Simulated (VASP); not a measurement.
Output of a VASP run:

File OSZICAR:
```
...
DAV:   7    -0.195950333818E+02   -0.98770E-05   -0.39278E-05  1272   0.377E-02    0.581E-03
DAV:   8    -0.195950357244E+02   -0.23426E-05   -0.23754E-06  1464   0.121E-02    0.319E-03
DAV:   9    -0.195950364346E+02   -0.71017E-06   -0.17765E-06  1216   0.785E-03    0.768E-04
DAV:  10    -0.195950364740E+02   -0.39405E-07   -0.12673E-07  1032   0.213E-03
   4 F= -.19595036E+02 E0= -.19595036E+02  d E =-.100933E-01
       N       E                     dE             d eps       ncg     rms          rms(c)
DAV:   1    -0.196601216031E+02   -0.65085E-01   -0.35422E+00  1120   0.143E+01    0.133E+00
DAV:   2    -0.196102182050E+02    0.49903E-01   -0.22249E-01  1320   0.290E+00    0.632E-01
DAV:   3    -0.196011008783E+02    0.91173E-02   -0.17747E-02  1440   0.878E-01    0.278E-01
DAV:   4    -0.195989321301E+02    0.21687E-02   -0.65844E-03  1552   0.533E-01    0.910E-02
DAV:   5    -0.195989610963E+02   -0.28966E-04   -0.11843E-03  1584   0.185E-01    0.445E-02
DAV:   6    -0.195989534008E+02    0.76955E-05   -0.14951E-04  1424   0.682E-02    0.221E-02
DAV:   7    -0.195989690723E+02   -0.15672E-04   -0.59770E-05  1248   0.466E-02    0.693E-03
DAV:   8    -0.195989730112E+02   -0.39389E-05   -0.36227E-06  1448   0.150E-02    0.394E-03
DAV:   9    -0.195989740812E+02   -0.10700E-05   -0.28815E-06  1216   0.994E-03    0.103E-03
DAV:  10    -0.195989741374E+02   -0.56138E-07   -0.21299E-07  1224   0.275E-03
   5 F= -.19598974E+02 E0= -.19598974E+02  d E =-.140310E-01
       N       E                     dE             d eps       ncg     rms          rms(c)
DAV:   1    -0.195993216445E+02   -0.34756E-03   -0.18910E-02  1120   0.105E+00    0.955E-02
DAV:   2    -0.195990571445E+02    0.26450E-03   -0.11368E-03  1320   0.210E-01    0.461E-02
DAV:   3    -0.195990077331E+02    0.49411E-04   -0.98873E-05  1464   0.657E-02    0.198E-02
DAV:   4    -0.195989969666E+02    0.10766E-04   -0.32131E-05  1584   0.383E-02    0.657E-03
DAV:   5    -0.195989969676E+02   -0.10134E-08   -0.59566E-06  1512   0.133E-02    0.317E-03
DAV:   6    -0.195989969090E+02    0.58555E-07   -0.75346E-07  1400   0.485E-03
   6 F= -.19598997E+02 E0= -.19598997E+02  d E =-.140537E-01
       N       E                     dE             d eps       ncg     rms          rms(c)
DAV:   1    -0.195990651831E+02   -0.68216E-04   -0.42778E-03  1120   0.498E-01    0.457E-02
DAV:   2    -0.195990057980E+02    0.59385E-04   -0.25485E-04  1328   0.100E-01    0.221E-02
DAV:   3    -0.195989946985E+02    0.11099E-04   -0.22299E-05  1464   0.312E-02    0.947E-03
DAV:   4    -0.195989923581E+02    0.23404E-05   -0.72795E-06  1576   0.181E-02    0.311E-03
DAV:   5    -0.195989924182E+02   -0.60137E-07   -0.13393E-06  1400   0.631E-03    0.153E-03
DAV:   6    -0.195989924050E+02    0.13217E-07   -0.15992E-07   752   0.232E-03
   7 F= -.19598992E+02 E0= -.19598992E+02  d E =-.140492E-01
       N       E                     dE             d eps       ncg     rms          rms(c)
DAV:   1    -0.195990686140E+02   -0.76196E-04   -0.44170E-03  1120   0.531E-01    0.409E-02
DAV:   2    -0.195990270365E+02    0.41577E-04   -0.25273E-04  1344   0.929E-02    0.208E-02
DAV:   3    -0.195990186937E+02    0.83429E-05   -0.20933E-05  1504   0.323E-02    0.112E-02
DAV:   4    -0.195990164024E+02    0.22913E-05   -0.57486E-06  1496   0.165E-02    0.381E-03
DAV:   5    -0.195990164316E+02   -0.29205E-07   -0.46570E-07  1328   0.434E-03
   8 F= -.19599016E+02 E0= -.19599016E+02  d E =-.240267E-04
```

File OUTCAR:
```
------------------------ aborting loop because EDIFF is reached ----------------------------------------
  FORCE on cell =-STRESS in cart. coord.  units (eV):
  Direction    XX          YY          ZZ          XY          YZ          ZX
  --------------------------------------------------------------------------------------
  Total       -0.0549417     -0.0549417     -0.0487455      0.0000000      0.0000000      0.0000000
  in kB       -0.9734987     -0.9734988     -0.8637102      0.0000000      0.0000000      0.0000000
  external PRESSURE =      -0.9369025 kB  Pullay stress =       0.0000000 kB
  volume of cell :       90.42
      direct lattice vectors                 reciprocal lattice vectors
     1.902388778 -3.295034183  0.000000000     0.262827454 -0.151743494  0.000000000
     1.902388778  3.295034183 -0.000000000     0.262827454  0.151743494 -0.000000000
     0.000000000  0.000000000  7.212536864     0.000000000  0.000000000  0.138647472
  FREE ENERGIE OF THE ION-ELECTRON SYSTEM (eV)
  ---------------------------------------------------
  free  energy   TOTEN  =       -19.5990164316 eV

  energy  without entropy=      -19.5990164316  energy(sigma->0) =      -19.59901643

 reached required accuracy - stopping structural energy minimisation
```
(Selected blocks of OUTCAR.)

File POSCAR:
```
ZrSe2
1
    1.9384151101    -3.3574336947     0.0000000000
    1.9384151101     3.3574336947     0.0000000000
    0.0000000000     0.0000000000     6.9469314672
Zr Se
1 2
Direct
  0.0000000000   0.0000000000   0.0000000000
  0.3333330000   0.6666670000   0.2322056582
  0.6666670000   0.3333330000   0.7677943418
```

Reconstruct the remaining input files.

This is not unique; one that fits is the input of the run itself, PBE GGA, plane waves, VASP's PBE PAW potentials (set 64).

**INCAR**
```
# general
SYSTEM =ZrSe2
PREC   =Accurate
ENCUT  =520
LREAL  =.FALSE.
LASPH  =.TRUE.

# electronic loop
EDIFF  =1E-7
NELM   =100
ALGO   =Normal
LMAXMIX=4

# smearing
ISMEAR =0
SIGMA  =0.05

# functional
GGA    =PE

# ions
IBRION =2
NSW    =30
ISIF   =4
EDIFFG =-0.01

# output
LWAVE  =.FALSE.
LCHARG =.FALSE.
```

KPOINTS:
```
Automatic mesh
0
Gamma
8 8 4
0 0 0
```

POTCAR, in this order: Zr_sv Se (PBE.64 set). Program: vasp_std.

Without a dispersion term in the relaxation, distances and binding between the weakly bound layers, chains or molecules are unreliable, and so is what depends on them.

The compound is ZrSe2 in the 1T layered structure. This cell is one point of a volume scan, at 1.06 of the reference volume. Symmetry was kept, so distortions that lower it aren't found.
